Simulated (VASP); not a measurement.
Level of theory: SCAN meta-GGA, VASP's PBE PAW potentials (set 64) (plane waves; VASP).

A VASP calculation is set up with these files.

**KPOINTS**
```
Automatic mesh
0
Gamma
13 13 13
0 0 0
```

### INCAR
```
# general
SYSTEM   =  ScCo
PREC     =  Accurate
ENCUT    =  400
LREAL    =  .False.
LASPH    =  .True.

# electronic loop
EDIFF    =  1E-7
NELM     =  100
ALGO     =  Normal
LMAXMIX  =  4
LMIXTAU  =  .True.

# smearing
ISMEAR   =  -5

# functional
METAGGA  =  SCAN

# spin
ISPIN    =  2
MAGMOM   =  1.1 -0.4

# ions
ISIF     =  2

# output
LWAVE    =  .False.
LCHARG   =  .False.
LORBIT   =  11
NEDOS    =  601
```

**POSCAR**
```
ScCo
1
    3.1345625336     0.0000000000    -0.0000000000
    0.0000000000     3.1345625336     0.0000000000
    0.0000000000     0.0000000000     3.1345625336
Co Sc
1 1
Direct
  0.0000000000   0.0000000000   0.0000000000
  0.5000000000   0.5000000000   0.5000000000
```

KPOINTS_OPT:
```
k-points along high-symmetry lines
10
Line-mode
Reciprocal
  0.000000   0.000000   0.000000 ! GAMMA
  0.000000   0.500000   0.000000 ! X

  0.000000   0.500000   0.000000 ! X
  0.500000   0.500000   0.000000 ! M

  0.500000   0.500000   0.000000 ! M
  0.000000   0.000000   0.000000 ! GAMMA

  0.000000   0.000000   0.000000 ! GAMMA
  0.500000   0.500000   0.500000 ! R

  0.500000   0.500000   0.500000 ! R
  0.000000   0.500000   0.000000 ! X

  0.500000   0.500000   0.500000 ! R
  0.500000   0.500000   0.000000 ! M
```

POTCAR, in this order: Co Sc_sv (PBE.64 set). Program: vasp_std.

Q: Estimate the energy per atom (σ→0), cell moment, band gap (over mesh and band path).

A: 
The energy per atom (σ→0) is -16.107 eV/atom, the cell moment is 0.29 μB and the band gap (over mesh and band path) comes out as none (metal, semimetal or under 0.01 eV).

**OSZICAR**
```
...
DAV:  26    -0.322136665229E+02    0.66194E-06   -0.32074E-07  4164   0.539E-03    0.334E-04
DAV:  27    -0.322136663618E+02    0.16109E-06   -0.13385E-08  2670   0.169E-03    0.192E-04
DAV:  28    -0.322136672447E+02   -0.88291E-06   -0.25579E-08  2652   0.173E-03    0.108E-04
DAV:  29    -0.322136673749E+02   -0.13015E-06   -0.32287E-09  2658   0.946E-04    0.520E-05
DAV:  30    -0.322136672164E+02    0.15852E-06   -0.93877E-10  2628   0.400E-04    0.417E-05
DAV:  31    -0.322136671894E+02    0.26947E-07   -0.55587E-10  2574   0.341E-04
   1 F= -.32213667E+02 E0= -.32213667E+02  d E =0.000000E+00  mag=     0.2869
       N       E                     dE             ncg
```

The structure comes from a measured ScCo entry (Pm-3m) of the Crystallography Open Database, whose conditions weren't checked. It was relaxed first.
